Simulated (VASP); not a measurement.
# LiAg3 (Pm-3m) in VASP: notebook

The runs below take LiAg3 through single point, with r2SCAN.

All numbers are computed with VASP 6.6.1; they aren't measurements. Logs are shortened: lines on timing, memory, paths and dates and some standing lists are left out, and cuts for length are marked.

## Step 1: The cell of the first run

Symmetry: Pm-3m, No. 221, cubic system. Conventional cell: a = 4.032 Å, b = 4.032 Å, c = 4.032 Å, α = 90.00°, β = 90.00°, γ = 90.00°. Within 3.8 Å of Li (site symmetry m-3m) lie 12 Ag at 2.85 Å. Ag (site symmetry 4/mmm) has 4 Li at 2.85 Å and 8 Ag at 2.85 Å within 3.8 Å.

## Step 2: Single point, r2SCAN

POSCAR reads:

```
LiAg3
1.0
    4.0319267188      0.0000000000      0.0000000000
    0.0000000000      4.0319267188      0.0000000000
    0.0000000000      0.0000000000      4.0319267188
Li Ag
1 3
Direct
    0.0000000000      0.0000000000      0.0000000000
    0.0000000000      0.5000000000      0.5000000000
    0.5000000000      0.0000000000      0.5000000000
    0.5000000000      0.5000000000      0.0000000000
```

INCAR.step1 reads:

```
SYSTEM = LiAg3
  ALGO = Normal
  EDIFF = 1E-4
  ENCUT = 520
  GGA = PE
  ISMEAR = 0
  LASPH = .TRUE.
  LCHARG = .FALSE.
  LREAL = .FALSE.
  LWAVE = .TRUE.
  NBANDS = 26
  NELM = 60
  PREC = Accurate
  SIGMA = 0.1
```

INCAR.step2 reads:

```
SYSTEM = LiAg3
  ALGO = Normal
  EDIFF = 1E-6
  ENCUT = 520
  ISIF = 2
  ISMEAR = 0
  ISTART = 1
  LASPH = .TRUE.
  LCHARG = .TRUE.
  LELF = .TRUE.
  LMIXTAU = .TRUE.
  LREAL = .FALSE.
  LVHAR = .TRUE.
  LWAVE = .FALSE.
  METAGGA = R2SCAN
  NBANDS = 26
  NELM = 60
  PREC = Accurate
  SIGMA = 0.1
```

KPOINTS reads:

```
k-points
0
G
  4 4 4
  0 0 0
```

Potentials or basis: VASP PAW PBE potentials, release 64 (Li_sv, Ag).

Launch:

```bash
cat potpaw_PBE.64/Li_sv/POTCAR potpaw_PBE.64/Ag/POTCAR > POTCAR
cp INCAR.step1 INCAR
mpirun -np 1 vasp_std > vasp.out
cp INCAR.step2 INCAR
mpirun -np 1 vasp_std > vasp.out
```

OUTCAR:

```text
SYSTEM = LiAg3
   EDIFF = 1E-6
   ENCUT = 520
   ISIF = 2
   ISMEAR = 0
   ISTART = 1
   LASPH = .TRUE.
   LREAL = .FALSE.
   METAGGA = R2SCAN
   NELM = 60
   PREC = Accurate

 ion  position               nearest neighbor table
   1  0.000  0.000  0.000-   2 2.85   3 2.85   4 2.85   2 2.85   3 2.85   2 2.85   4 2.85   2 2.85
                             3 2.85   4 2.85   3 2.85   4 2.85
   2  0.000  0.500  0.500-   1 2.85   3 2.85   4 2.85   1 2.85   4 2.85   1 2.85   3 2.85   1 2.85
                             3 2.85   4 2.85   4 2.85   3 2.85
   3  0.500  0.000  0.500-   1 2.85   2 2.85   4 2.85   1 2.85   4 2.85   2 2.85   4 2.85   4 2.85
                             1 2.85   2 2.85   1 2.85   2 2.85
   4  0.500  0.500  0.000-   1 2.85   2 2.85   3 2.85   2 2.85   3 2.85   1 2.85   3 2.85   3 2.85
                             1 2.85   2 2.85   2 2.85   1 2.85

  LATTYP: Found a simple cubic cell.
 ALAT       =     4.0319267188

  Lattice vectors:

 A1 = (   4.0319267188,   0.0000000000,   0.0000000000)
 A2 = (   0.0000000000,   4.0319267188,   0.0000000000)
 A3 = (   0.0000000000,   0.0000000000,   4.0319267188)

Analysis of symmetry for initial positions (statically):
=====================================================================
 Subroutine PRICEL returns:
 Original cell was already a primitive cell.

 Routine SETGRP: Setting up the symmetry group for a
 simple cubic supercell.

 Subroutine GETGRP returns: Found 48 space group operations
 (whereof 48 operations were pure point group operations)
 out of a pool of 48 trial point group operations.

The static configuration has the point symmetry O_h .

Analysis of symmetry for dynamics (positions and initial velocities):
=====================================================================
 Subroutine PRICEL returns:
 Original cell was already a primitive cell.

 Routine SETGRP: Setting up the symmetry group for a
 simple cubic supercell.

 Subroutine GETGRP returns: Found 48 space group operations
 (whereof 48 operations were pure point group operations)
 out of a pool of 48 trial point group operations.

The dynamic configuration has the point symmetry O_h .

 Subroutine INISYM returns: Found 48 space group operations
 (whereof 48 operations are pure point group operations),
 and found     1 'primitive' translations

----------------------------------------------------------------------------------------

                                     Primitive cell

  volume of cell :      65.5447

  direct lattice vectors                    reciprocal lattice vectors
     4.031926719  0.000000000  0.000000000     0.248020381  0.000000000  0.000000000
     0.000000000  4.031926719  0.000000000     0.000000000  0.248020381  0.000000000
     0.000000000  0.000000000  4.031926719     0.000000000  0.000000000  0.248020381

  length of vectors
     4.031926719  4.031926719  4.031926719     0.248020381  0.248020381  0.248020381

  position of ions in fractional coordinates (direct lattice)
     0.000000000  0.000000000  0.000000000
     0.000000000  0.500000000  0.500000000
     0.500000000  0.000000000  0.500000000
     0.500000000  0.500000000  0.000000000

  ion indices of the primitive-cell ions
   primitive index   ion index
                 1           1
                 2           2
                 3           3
                 4           4

----------------------------------------------------------------------------------------

 KPOINTS: k-points

Automatic generation of k-mesh.
 Grid dimensions read from file:
 generate k-points for:    4    4    4

 Generating k-lattice:

  Cartesian coordinates                     Fractional coordinates (reciprocal lattice)
     0.062005095  0.000000000  0.000000000     0.250000000  0.000000000  0.000000000
     0.000000000  0.062005095  0.000000000     0.000000000  0.250000000  0.000000000
     0.000000000  0.000000000  0.062005095     0.000000000  0.000000000  0.250000000

  Length of vectors
     0.062005095  0.062005095  0.062005095

  Shift w.r.t. Gamma in fractional coordinates (k-lattice)
     0.000000000  0.000000000  0.000000000

 Subroutine IBZKPT returns following result:
 ===========================================

 Found     10 irreducible k-points:

 Following reciprocal coordinates:
            Coordinates               Weight
  0.000000  0.000000  0.000000      1.000000
  0.250000  0.000000  0.000000      6.000000
  0.500000  0.000000  0.000000      3.000000
  0.250000  0.250000  0.000000     12.000000
  0.500000  0.250000  0.000000     12.000000
  0.500000  0.500000  0.000000      3.000000
  0.250000  0.250000  0.250000      8.000000
  0.500000  0.250000  0.250000     12.000000
  0.500000  0.500000  0.250000      6.000000
  0.500000  0.500000  0.500000      1.000000
   k-points           NKPTS =     10   k-points in BZ     NKDIM =     10   number of bands    NBANDS=     26
   number of dos      NEDOS =    301   number of ions     NIONS =      4
   total plane-waves  NPLWV =  27000
   dimension x,y,z NGX =    30 NGY =   30 NGZ =   30
   dimension x,y,z NGXF=    60 NGYF=   60 NGZF=   60
   ions per type =               1   3
   NGX,Y,Z   is equivalent  to a cutoff of  12.37, 12.37, 12.37 a.u.
   NGXF,Y,Z  is equivalent  to a cutoff of  24.74, 24.74, 24.74 a.u.
 SYSTEM =  LiAg3
   PREC   = accura    normal or accurate (medium, high low for compatibility)
   ISTART =      1    job   : 0-new  1-cont  2-samecut
   ICHARG =      0    charge: 1-file 2-atom 10-const
   ISPIN  =      1    spin polarized calculation?
   LNONCOLLINEAR =      F non collinear calculations
   LSORBIT =      F    spin-orbit coupling
   LASPH  =      T    aspherical Exc in radial PAW
   ENCUT  =  520.0 eV  38.22 Ry    6.18 a.u.   7.50  7.50  7.50*2*pi/ulx,y,z
   NELM   =     60;   NELMIN=  2; NELMDL=  0     # of ELM steps
   EDIFF  = 0.1E-05   stopping-criterion for ELM
   LREAL  =      F    real-space projection
   EDIFFG = 0.1E-04   stopping-criterion for IOM
   NSW    =      0    number of steps for IOM
   IBRION =     -1    ionic relax: 0-MD 1-quasi-New 2-CG
   NFREE  =      0    steps in history (QN), initial steepest desc. (CG)
   ISIF   =      2    stress and relaxation
   ISYM   =      2    0-nonsym 1-usesym 2-fastsym
   POTIM  = 0.5000    time-step for ionic-motion
   TEBEG  =    0.0;   TEEND  =   0.0 temperature during run
   PSTRESS=    0.0 pullay stress
   NELECT =      36.0000    total number of electrons
   NUPDOWN=      -1.0000    fix difference up-down
   EMIN   =  10.00;   EMAX   =-10.00  energy-range for DOS
   EFERMI =   0.00;   METHOD = LEGACY
   ISMEAR =     0;   SIGMA  =   0.10  broadening in eV -4-tet -1-fermi 0-gaus
   EFERMI_NEDOS =   21; number of points for ismear=-14 and -15
   IALGO  =     38    algorithm
   IMIX   =      4    mixing-type and parameters
     AMIX     =   0.40;   BMIX     =  1.00
     AMIX_MAG =   1.60;   BMIX_MAG =  1.00
  volume/ion in A,a.u.               =      16.39       110.58
  Fermi-wavevector in a.u.,A,eV,Ry     =   1.340694  2.533545 24.455937  1.797461
  Thomas-Fermi vector in A             =   2.468987
   LORBIT       =      0    0 simple, 1 ext, 2 COOP (PROOUT), +10 PAW based schemes
   METAGGA = R2SCAN    functional components
   LHFCALC =     F    Hartree Fock is set to
   AEXX    =    0.0000 exact exchange contribution
   IVDW    =     0    specifies the selected vdW correction
   LEPSILON=     F    determine dielectric tensor
   LRPA    =     F    only Hartree local field effects (RPA)
 non-spin polarized calculation
 Gauss-broadening in eV      SIGMA  =   0.10
  energy-cutoff  :      520.00
  volume of cell :       65.54
 maximum number of plane-waves:      1791
 NGX is ok and might be reduce to    30
   NGX = 15   NGY = 15   NGZ = 15

 number of electron      35.9999957 magnetization

 Free energy of the ion-electron system (eV)
  ---------------------------------------------------
  ext. energy  EPLUGINS =         0.00000000
  ---------------------------------------------------
  free energy    TOTEN  =       -66.86255812 eV

  energy without entropy =      -66.85694453  energy(sigma->0) =      -66.85975133

 E-fermi :   7.0458     XC(G=0): -12.0152

 val. band max:        6.9347938036   @ k =   0.5000   0.5000   0.0000
 cond. band min:       7.1399435338   @ k =   0.2500   0.2500   0.0000
 fundamental gap:      0.2051497302
 Fermi energy:         7.0458451561

 k-point     1 :       0.0000    0.0000    0.0000
  band No.  band energies     occupation
      1     -40.6938      2.00000
      2      -0.6107      2.00000
      3       0.2596      2.00000
      4       0.5889      2.00000
      5       0.5889      2.00000
      6       0.5889      2.00000
[... 18 lines left out ...]
     25      17.4567      0.00000
     26      17.4567      0.00000

 k-point     2 :       0.2500    0.0000    0.0000
  band No.  band energies     occupation
      1     -40.6936      2.00000
      2      -0.0829      2.00000
      3       0.5671      2.00000
      4       0.6896      2.00000
      5       0.8636      2.00000
      6       0.8636      2.00000
[... 18 lines left out ...]
     25      16.2942      0.00000
     26      16.8684      0.00000

 k-point     3 :       0.5000    0.0000    0.0000
  band No.  band energies     occupation
      1     -40.6934      2.00000
      2       0.5461      2.00000
      3       0.7379      2.00000
      4       0.8077      2.00000
      5       1.4219      2.00000
      6       1.4219      2.00000
[... 166 lines left out ...]
 k-point     9 :       0.5000    0.5000    0.2500
  band No.  band energies     occupation
      1     -40.6932      2.00000
      2       0.8122      2.00000
      3       0.8122      2.00000
      4       0.8390      2.00000
      5       0.8426      2.00000
      6       1.6391      2.00000
[... 18 lines left out ...]
     25      20.3805      0.00000
     26      21.3699      0.00000

 k-point    10 :       0.5000    0.5000    0.5000
  band No.  band energies     occupation
      1     -40.6931      2.00000
      2       0.5779      2.00000
      3       0.5779      2.00000
      4       0.5779      2.00000
      5       0.5794      2.00000
      6       1.6467      2.00000
[... 18 lines left out ...]
     25      23.3807      0.00000
     26      23.3807      0.00000

------------------------ aborting loop because EDIFF is reached ----------------------------------------

  FORCE on cell =-STRESS in cart. coord.  units (eV):
  Direction    XX          YY          ZZ          XY          YZ          ZX
  --------------------------------------------------------------------------------------
  -------------------------------------------------------------------------------------
  Total        0.0566303      0.0566303      0.0566303      0.0000000      0.0000000     -0.0000000
  in kB        1.3842730      1.3842730      1.3842730      0.0000000      0.0000000     -0.0000000
  external PRESSURE =       1.3842730 kB  Pullay stress =       0.0000000 kB

 VOLUME and BASIS-vectors are now :
 -----------------------------------------------------------------------------
  energy-cutoff  :      520.00
  volume of cell :       65.54
      direct lattice vectors                 reciprocal lattice vectors
     4.031926719  0.000000000  0.000000000     0.248020381  0.000000000  0.000000000
     0.000000000  4.031926719  0.000000000     0.000000000  0.248020381  0.000000000
     0.000000000  0.000000000  4.031926719     0.000000000  0.000000000  0.248020381

 POSITION                                       TOTAL-FORCE (eV/Angst)
 -----------------------------------------------------------------------------------
      0.00000      0.00000      0.00000         0.000000      0.000000      0.000000
      0.00000      2.01596      2.01596         0.000000      0.000000      0.000000
      2.01596      0.00000      2.01596         0.000000      0.000000      0.000000
      2.01596      2.01596      0.00000         0.000000      0.000000      0.000000
 -----------------------------------------------------------------------------------
    total drift:                                0.000000      0.000000     -0.000000

  FREE ENERGIE OF THE ION-ELECTRON SYSTEM (eV)
  ---------------------------------------------------
  free  energy   TOTEN  =       -66.8625581201 eV

  energy  without entropy=      -66.8569445303  energy(sigma->0) =      -66.85975133
```

Run time: 2.4 min. Hardware: 1 thread of AMD EPYC 7R43 (Zen 3), shared host; peak memory 0.13 GiB.

Results:

| Property | Result |
| --- | --- |
| Free energy | -66.8626 eV |
| Band gap on the k mesh | zero (bands 18 and 19 overlap by 2.32 eV) |

Caveat: the k points lie up to 0.39 Å⁻¹ apart, too coarse for converged energies and pressures of a metal; the cutoff is under 1.25 times the usual one of these potentials, so pressure, stress and relaxed cells hold a basis-set (Pulay) error; the PAW data sets were made with another functional, which shifts forces and pressure a little.

## Step 3: Single point, r2SCAN

This run uses another cell than the first one, of 16.53 Å³/atom.

POSCAR reads:

```
LiAg3
1.0
    4.0440624924      0.0000000000      0.0000000000
    0.0000000000      4.0440624924      0.0000000000
    0.0000000000      0.0000000000      4.0440624924
Li Ag
1 3
Direct
    0.0000000000      0.0000000000      0.0000000000
    0.0000000000      0.5000000000      0.5000000000
    0.5000000000      0.0000000000      0.5000000000
    0.5000000000      0.5000000000      0.0000000000
```

INCAR.step1 reads:

```
SYSTEM = LiAg3
ALGO = Normal ; EDIFF = 1E-4
ENCUT = 520 ; GGA = PE
ISMEAR = 0 ; LASPH = .TRUE.
LCHARG = .FALSE. ; LREAL = .FALSE.
LWAVE = .TRUE. ; NBANDS = 26
NELM = 60 ; PREC = Accurate
SIGMA = 0.1
```

INCAR.step2 reads:

```
SYSTEM = LiAg3
ALGO = Normal ; EDIFF = 1E-6
ENCUT = 520 ; ISIF = 2
ISMEAR = 0 ; ISTART = 1
LASPH = .TRUE. ; LCHARG = .TRUE.
LELF = .TRUE. ; LMIXTAU = .TRUE.
LREAL = .FALSE. ; LVHAR = .TRUE.
LWAVE = .FALSE. ; METAGGA = R2SCAN
NBANDS = 26 ; NELM = 60
PREC = Accurate ; SIGMA = 0.1
```

KPOINTS reads:

```
k-points
0
G
  12 12 12
  0 0 0
```

Potentials or basis: VASP PAW PBE potentials, release 64 (Li_sv, Ag).

Launch:

```bash
cat potpaw_PBE.64/Li_sv/POTCAR potpaw_PBE.64/Ag/POTCAR > POTCAR
cp INCAR.step1 INCAR
mpirun -np 1 vasp_std > vasp.out
cp INCAR.step2 INCAR
mpirun -np 1 vasp_std > vasp.out
```

Run time: 12 min. Hardware: 1 thread of AMD EPYC 7R43 (Zen 3), shared host; peak memory 0.22 GiB.

Results (log left out):

- Free energy: -66.9427 eV
- Band gap on the k mesh: zero (bands 18 and 19 overlap by 2.29 eV)

Levels at points of the mesh, in eV from the Fermi level:
```
           k point  band 16  band 17  band 18  band 19  band 20  band 21
(0.00, 0.00, 0.00)    -3.01    -3.01     1.80     1.80     1.80     6.29
(0.50, 0.00, 0.00)    -3.69    -3.60    -3.01     5.53     5.53     6.04
(0.50, 0.50, 0.00)    -4.03    -2.10    -0.49    -0.49     0.01     8.57
(0.50, 0.50, 0.50)    -3.24    -0.28    -0.28    -0.28    -0.25     3.10
```

Caveat: the cutoff is under 1.25 times the usual one of these potentials, so pressure, stress and relaxed cells hold a basis-set (Pulay) error; the PAW data sets were made with another functional, which shifts forces and pressure a little.

The gap in the log of VASP goes by the Fermi energy; the results here count the filled bands.